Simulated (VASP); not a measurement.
A convergence study with VASP on GdN (rock salt): a few settings are varied, all else stays as given below, so the limit is that of these other settings. The cell's lengths are 1 % over those of the tabulated start and one atom is moved, so it is off equilibrium.

```
CELL_PARAMETERS angstrom
      0.00000     2.51490     2.51490
      2.51490     0.00000     2.51490
      2.51490     2.51490     0.00000
ATOMIC_POSITIONS crystal
  Gd 0.00000 0.00000 0.00000
  N  0.48795 0.51205 0.51205
```

Level of theory: PBE GGA, VASP's PBE PAW potentials (set 64) (plane waves; VASP). The last row used: 900 eV cut-off, 8×8×8 Γ-centred mesh, Gaussian smearing of 0.050 eV, potentials Gd_3 N_h.

Gd_3 freezes the 4f electrons in the core, so 4f levels, which can set the real gap, and their magnetism are missing. Gd keeps the 4f electrons in the valence, but the runs are without spin polarisation, so its rows show a non-magnetic state far above the magnetic ground state of GdN: they show convergence with cut-off, not the real pressure or forces. Energies of different potentials or hybrids have different zeros.

```
setting                       E (eV/atom)  pressure (GPa)  largest force (eV/Å)  plane waves
----------------------------  -----------  --------------  --------------------  -----------
ENCUT = 300, POTCAR Gd_3 N        -8.0812          -17.48                 0.002          388
ENCUT = 400, POTCAR Gd_3 N        -8.0775           -6.39                 0.003          604
ENCUT = 520, POTCAR Gd_3 N        -8.0754           -4.20                 0.004          877
ENCUT = 700, POTCAR Gd_3 N        -8.0778           -4.29                 0.004         1363
ENCUT = 900, POTCAR Gd_3 N        -8.0788           -4.14                 0.004         1964
ENCUT = 300, POTCAR Gd N          -7.6530          -22.88                 0.077          388
ENCUT = 400, POTCAR Gd N          -7.6612          -13.36                 0.066          604
ENCUT = 520, POTCAR Gd N          -7.6579          -10.90                 0.066          877
ENCUT = 700, POTCAR Gd N          -7.6611          -11.00                 0.065         1363
ENCUT = 900, POTCAR Gd N          -7.6625          -10.77                 0.066         1964
ENCUT = 300, POTCAR Gd_3 N_s      -8.0790           -4.76                 0.006          388
ENCUT = 400, POTCAR Gd_3 N_s      -8.0789           -4.23                 0.006          604
ENCUT = 520, POTCAR Gd_3 N_s   (withheld)      (withheld)                 0.005          877
ENCUT = 700, POTCAR Gd_3 N_s      -8.0807           -4.15                 0.005         1363
ENCUT = 900, POTCAR Gd_3 N_s   (withheld)           -4.14                 0.005         1964
ENCUT = 300, POTCAR Gd_3 N_h      -7.8231          -56.45                 0.038          388
ENCUT = 400, POTCAR Gd_3 N_h      -7.8617          -38.46                 0.009          604
ENCUT = 520, POTCAR Gd_3 N_h      -8.0158          -19.31                 0.011          877
ENCUT = 700, POTCAR Gd_3 N_h      -8.0741           -7.00                 0.009         1363
ENCUT = 900, POTCAR Gd_3 N_h      -8.0801           -4.29                 0.008         1964
```

Complete the blanks.

- ENCUT = 520, POTCAR Gd_3 N_s, E (eV/atom): -8.0805
- ENCUT = 520, POTCAR Gd_3 N_s, pressure (GPa): -4.21
- ENCUT = 900, POTCAR Gd_3 N_s, E (eV/atom): -8.0808

Left out are rungs that failed or repeat a setting and relaxations that didn't move; long series are thinned to 24 rows.

The compound is GdN in the rock salt structure. The cell was not relaxed at this level, it is distorted from the ideal structure.
